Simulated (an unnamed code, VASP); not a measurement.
# TiO2: VASP beside the unnamed code, part 2 of 2

One calculation is typed for both programs; each brings its own data sets. How far apart do they land? The cell is taken from a series of runs on this material, whose earlier steps may have relaxed, scaled, displaced or heated it; both programs get it as it stands.

VASP 6.6.1 and the unnamed code.

So far: Starting point; VASP: zone-centre phonons, PBE.

### Step 3. The unnamed code: zone-centre phonons, PBE

Level of this step: the unnamed code beside VASP: Kohn-Sham DFT, plane waves, PBE (unnamed code).

The unnamed code runs on its PAW soft_1 files.

The same cell, functional and mesh now go to the unnamed code, which takes its cutoff from its data sets.

input.yaml

```yaml
crystal:
  lattice:
    - [2.9892727574, 0.0, 0.0]
    - [-1.4946363787, 2.5887861468, 0.0]
    - [0.0, 0.0, 28.308]
  atoms:
    - { symbol: Ti, position: [0.0, 0.0, 0.3532570298] }
    - { symbol: O, position: [0.3333333333, 0.6666666667, 0.3873464766] }
    - { symbol: O, position: [0.6666666667, 0.3333333333, 0.319167583] }
  periodic: [true, true, false]
kpoints:
  mp_grid: { grid: [9, 9, 1] }
hamiltonian:
  xc: pbe
  pseudopotentials: { kind: paw, paw: { folder: soft_1 } }
scf:
  occupations: { method: fixed }
output:
  eigenvalues: true
phonons:
  method: dfpt
```

On the command line:

```sh
> dft run input.yaml --threads 4 --pin off --max-ram 16384MiB --backend cpu --events-out ev --progress --plain --runs-dir out
```

Numbers of over 12 decimals in the logs are rounded to 6 here.

What it wrote:

```text
Warning: crystal.symmetry: narrowed to the stabiliser of the run's FFT grids — unitary ops 12 → 6. A phonons.method: dfpt run fills in the rows of the dynamical matrix that it does not solve by its symmetry operations, which is exact only for operations that map its FFT grids onto themselves: filled in by any other, the frequencies could depend on the order in which like atoms are typed, or, by more than the grids' own error, on where the crystal sits among the grids' points. Excluded: 6 operations. The run can therefore solve more perturbations, solve them on more k-points, or both, and cost more. [rest of the remark cut]
Engine: dft, aarch64-unknown-linux-gnu
Pseudopotentials: kind: paw
Pseudopotential: Ti, paw, valence charge 12, recommended cutoff 420 eV (normal), soft_1/Ti.paw
Pseudopotential: O, paw, valence charge 6, recommended cutoff 420 eV (normal), soft_1/O.paw
Functional definition: PBE
  parameter kappa = 0.804
  parameter beta = 0.066725
  exchange = pbe_x(kappa = kappa, mu = beta*pi^2/3)
  correlation = pbe_c(beta = beta)
Crystal: 3 atoms, lattice volume = 219.064 Å³
Basis set: ecut = 420 eV, 4187 PW (Γ), exchange–correlation on 40×40×384 points (8 copies of the dense FFT grid, shifted against one another)
Bands: 16, of which v1, the nominal top of the filled ones, is band 12 counted from 1 (11 counted from 0)
Symmetry: 12 space group operations
k-points: 25 of 81 (irreducible under 2 space group operations, time reversal used)
Non-local potential: Ti, projectors of the file, l = 0: 3, l = 1: 2, l = 2: 3, l = 3: 1
Non-local potential: O, projectors of the file, l = 0: 2, l = 1: 2, l = 2: 1
PAW form: soft (Blöchl's): semilocal exchange-correlation on the pseudo side does not see the compensation charge
PAW one-centre angular grid: Ti, 590 points (default); XC on 64 Gauss nodes
PAW one-centre angular grid: O, 110 points (default); XC on 64 Gauss nodes
Initial density: superposition of atomic densities (neutral atoms: chi_scale 0, normalization atom)
Initial wavefunctions: pseudopotential atomic-orbital guess
Functional: x = pbe(κ = 0.804, μ = 0.219515), c = pbe(β = 0.066725)
SCF iter   1: F=—  HF=-3642.856978 eV  |F-HF|=—  |Δ(HF+E_count)|=         —  Δρ=9.01e-2  dr2=1.87e1  ethr=3.10e-3  ⟨swp⟩=6.5  Hψ=2358  notcnv=0  defer=48
preconditioner: auto → none  [insulator: Δε(μ)=6.541 eV  Ē_g=13.264 eV  n_scr=16 (ndim 8)  ℏωp=10.0 eV  f_vac=0.799  ε∞_Penn≈1.6]
SCF iter   2: F=—  HF=-3646.411885 eV  |F-HF|=—  |Δ(HF+E_count)|=    3.55e0  Δρ=2.15e-1  dr2=1.17e2  ethr=3.10e-3  ⟨swp⟩=5.8  Hψ=1697  notcnv=0  defer=44  recentre
SCF iter   3: F=—  HF=-3639.811564 eV  |F-HF|=—  |Δ(HF+E_count)|=    6.60e0  Δρ=5.08e-2  dr2=6.73e0  ethr=3.10e-3  ⟨swp⟩=5.0  Hψ=1531  notcnv=0  defer=46
SCF iter   4: F=—  HF=-3638.528807 eV  |F-HF|=—  |Δ(HF+E_count)|=    1.28e0  Δρ=1.92e-2  dr2=9.69e-1  ethr=3.10e-3  ⟨swp⟩=3.5  Hψ=1184  notcnv=0  defer=38
SCF iter   5: F=—  HF=-3638.458209 eV  |F-HF|=—  |Δ(HF+E_count)|=   7.06e-2  Δρ=1.61e-2  dr2=7.15e-1  ethr=3.10e-3  ⟨swp⟩=3.5  Hψ=931  notcnv=0  defer=39
SCF iter   6: F=—  HF=-3638.391411 eV  |F-HF|=—  |Δ(HF+E_count)|=   6.68e-2  Δρ=1.17e-2  dr2=3.83e-1  ethr=2.98e-3  ⟨swp⟩=2.8  Hψ=831  notcnv=0  defer=35
SCF iter   7: F=—  HF=-3638.339959 eV  |F-HF|=—  |Δ(HF+E_count)|=   5.15e-2  Δρ=6.74e-3  dr2=1.27e-1  ethr=1.60e-3  ⟨swp⟩=2.2  Hψ=555  notcnv=0  defer=32
SCF iter   8: F=—  HF=-3638.325665 eV  |F-HF|=—  |Δ(HF+E_count)|=   1.43e-2  Δρ=7.18e-4  dr2=4.29e-4  ethr=5.28e-4  ⟨swp⟩=2.4  Hψ=768  notcnv=0  defer=31
SCF iter   9: F=—  HF=-3638.326583 eV  |F-HF|=—  |Δ(HF+E_count)|=   9.19e-4  Δρ=1.34e-3  dr2=5.31e-3  ethr=1.79e-6  ⟨swp⟩=3.8  Hψ=1020  notcnv=0  defer=49
SCF iter  10: F=—  HF=-3638.325750 eV  |F-HF|=—  |Δ(HF+E_count)|=   8.33e-4  Δρ=5.22e-4  dr2=5.78e-4  ethr=1.79e-6  ⟨swp⟩=3.2  Hψ=829  notcnv=0  defer=49
SCF iter  11: F=—  HF=-3638.325617 eV  |F-HF|=—  |Δ(HF+E_count)|=   1.33e-4  Δρ=1.36e-4  dr2=3.94e-5  ethr=1.79e-6  ⟨swp⟩=3.3  Hψ=795  notcnv=0  defer=49
SCF iter  12: F=—  HF=-3638.325616 eV  |F-HF|=—  |Δ(HF+E_count)|=   1.08e-6  Δρ=3.83e-6  dr2=6.14e-8  ethr=1.64e-7  ⟨swp⟩=3.2  Hψ=744  notcnv=0  defer=49
SCF iter  13: F=—  HF=-3638.325688 eV  |F-HF|=—  |Δ(HF+E_count)|=   7.17e-5  Δρ=9.12e-7  dr2=1.67e-9  ethr=2.56e-10  ⟨swp⟩=4.4  Hψ=1026  notcnv=0  defer=44
SCF iter  14: F=—  HF=-3638.325688 eV  |F-HF|=—  |Δ(HF+E_count)|=   5.46e-9  Δρ=7.26e-7  dr2=1.08e-9  ethr=6.98e-12  ⟨swp⟩=3.0  Hψ=833  notcnv=0  defer=44
SCF iter  15: F=-3638.325688 eV  HF=-3638.325688 eV  |F-HF|=6.28e-11  |Δ(HF+E_count)|=  3.01e-10  Δρ=1.78e-7  dr2=8.18e-11  ethr=1.00e-12  ⟨swp⟩=15.6  Hψ=4536  notcnv=0
SCF 1 converged in 15 iterations: F = -3638.325688 eV  dr2 = 8.18e-11
  greatest PAW one-centre occupation: 0.999 electrons in one spin orbital (limit 2), on the Ti atom at site 0 (counted from 0), in its partial waves of l = 0
DFPT response loops at Γ: preconditioner auto → none (the input reference at scf.mixing.eps_inf says where Resta's filter doesn't serve); β = 0.50; Broyden in place of MSR1
SCF converged after 15 iterations
Free energy (F): -3638.325688 eV
Harris-Foulkes:  -3638.325688 eV  (|F-HF|=6.28e-11)
Internal energy: -3638.325688 eV  (E = F + TS)
E sigma→0 (E₀):  -3638.325688 eV
Fermi energy:    -8.332377 eV
--- Per-component energies (eV) ---
  E_band       = -597.995624
  E_kinetic    = 614.899631
  E_local      = -42841.985041  (includes V_loc(G=0)·N_el)
  E_nonlocal   = 161.426770
  E_hartree    = 21026.231705
  E_xc         = -260.032507
  E_vxc        = -329.033588  (∫ρ·V_xc dr)
  E_paw        = -1364.568911  (= ΣΔE_a)
  E_vpaw       = -255.768957  (= ΣTr[D̂ρ^β])
  E_aug_tail   = 0.001501  (compensation charges beyond the density's cutoff)
  E_ewald      = 19025.701164
  E_smearing   = -0.000000  (= −TS)
  E_closure    = -0.000000  (closes the sum)
  Σ components = -3638.325688   (vs F -3638.325688, Δ=0.00e0)
--- Band table (eV; the first three rows and the last of 25) ---
  k-point 0: bands = [... 8 lower, -11.9103, -8.9307, -8.4668, -8.4668, -5.5803, -5.5803, -3.8749, -1.3987]
  k-point 1: bands = [... 8 lower, -11.7564, -9.0794, -8.7253, -8.6679, -5.4225, -5.3032, -3.9245, -1.7971]
  k-point 2: bands = [... 8 lower, -11.3514, -10.1358, -9.1887, -8.3472, -5.2220, -4.8248, -4.0960, -2.3110]
  k-point 24: bands = [... 8 lower, -10.8327, -10.0789, -10.0419, -8.5993, -4.9460, -4.4986, -4.4735, -2.0571]
--- Phonons (Γ-DFPT): 6 representative perturbations + reference, on 25 of 81 k-points (Σ response iterations 29) ---
  ASR residual: 2.864e-4 → 0.000e0 eV/Å²; symmetrization residual: 8.577e-6 eV/Å²
  The last average, over the group as it would stand without the narrowing to the FFT grids, took up to 1.266e-6 eV/Å² of the zone centre's force constants
  ASR residual per site (eV/Å²): 2.86e-4 7.65e-5 7.20e-5
  Γ frequencies (cm⁻¹): 0.00 0.00 0.00 110.91 110.91 480.44 480.44 577.28 617.58
  non-analytic LO–TO correction: not included (Born effective charges unavailable; polar crystals: no LO–TO splitting at Γ)
```

Run time: 17 s. Hardware: 4 threads of Arm Neoverse V1, shared host; peak memory 0.71 GiB.

### Step 4. Side by side

Known differences besides the potentials themselves: fixed occupations in the unnamed code, narrow Gaussian smearing in VASP; the unnamed code cuts the interaction across the vacuum, VASP repeats the sheet without a dipole correction; the cutoff is 420 eV in the unnamed code and 600 eV in VASP. Total energies have different zeros and are not compared.

Compared:

```csv
quantity,unnamed code,VASP,difference
optical mode 1 to 2 (cm⁻¹),110.9,134.7,-17.69 %
optical mode 3 to 4 (cm⁻¹),480.4,485.5,-1.05 %
optical mode 5 (cm⁻¹),577.3,578.4,-0.20 %
optical mode 6 (cm⁻¹),617.6,615.6,+0.32 %
```

Modes are paired by rising frequency, not by their patterns, so a pair may set unlike modes beside each other; they are those without the splitting of longitudinal modes. Where the cell holds vacuum, a pressure given here is an average over it and none of the material.

### Step 5. Summary of results

* r.m.s. difference of the optical zone-centre modes, each program's sorted by frequency (zone-centre phonons, PBE): 14 cm⁻¹
* difference in optical mode 1 to 2 (zone-centre phonons, PBE): -17.7 %

In words: The r.m.s. difference of the optical zone-centre modes, each program's sorted by frequency is 14 cm⁻¹ (zone-centre phonons, PBE). Among the rows given in per cent, the largest difference of the zone-centre phonons, PBE pair is in optical mode 1 to 2, -17.7 %. What causes the difference of the zone-centre phonons, PBE pair stays open here. Such differences can come from data sets, numerical settings and the points named under the comparisons, not from the functional's error against experiment.

[Lines on the potential files, build, host, timing and source positions are cut from VASP's logs without a mark.]

[Logs are printed without paths, hosts, clocks, repeated set-up lines and the standing remarks that a program may print on its own settings, such as how far it seeks lower states.]

[Hosts, paths, dates, database ids (printed as entryN), source tags and the programs' standing remarks are cut or masked in the printed files.]

[VASP runs that did not converge can be left out without a line of their own.]
